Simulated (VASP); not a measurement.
Method: PBE GGA, VASP's PBE PAW potentials (set 64) (plane waves; VASP 6.6.1).

VASP input:

File POSCAR:
```
Zn8S4Se4
1.0
  0.0001601962   5.5878566363   5.5888712236
  5.5878566363   0.0001601962   5.5888712236
  5.5880168325   5.5880168325   0.0000000000
Zn S Se
8 4 4
Cartesian
  5.5851476121   0.0760771204   5.5892117178
  8.3059481284   2.7968776367   5.5892117178
  8.3467345715   5.6233075092   2.8329973562
  5.6233075092   8.3467345715   8.4218685798
  0.0377260389   2.7562823773   2.7540649795
  8.3442992098   5.6257428714   8.3429362031
  8.3847342730   8.3061083246   5.5892117178
  5.6639337567   5.5853078083   5.5892117178
  1.3993130862   1.3946953300   1.3966634022
  4.1909325263   1.3970843062   4.1899035399
  6.9849409425   4.1910927225   4.1899035399
  6.9827121625   6.9873299187   6.9855346258
  4.1947140469   4.1873112018   1.3967592960
  1.3970843062   4.1909325263   4.1955441082
  4.1910927225   6.9849409425   4.1955441082
  4.1873112018   4.1947140469   6.9856305196
```

**INCAR**
```
# general
SYSTEM  = Zn8S4Se4
PREC    = Accurate
ENCUT   = 400
LREAL   = Auto
LASPH   = .TRUE.

# electronic loop
EDIFF   = 1E-6
NELM    = 100
ALGO    = Normal
LMAXMIX = 4

# smearing
ISMEAR  = 0
SIGMA   = 0.05

# functional
GGA     = PE

# ions
IBRION  = 2
NSW     = 60
ISIF    = 3
EDIFFG  = -0.02

# output
LWAVE   = .FALSE.
LCHARG  = .FALSE.
```

File KPOINTS:
```
kpoints
0
Gamma
3 3 3
```

POTCAR, in this order: Zn S Se (PBE.64 set). Program: vasp_std.

**Question.** What will the output report for the number of irreducible k-points (NKPTS), largest plane-wave count, number of space-group operations, FFT grid (NGX, NGY, NGZ)?

**Answer.** 
The number of irreducible k-points (NKPTS) is 8 and the largest plane-wave count is 6375. The number of space-group operations comes out as 4. The FFT grid (NGX, NGY, NGZ) is 54 × 54 × 54.
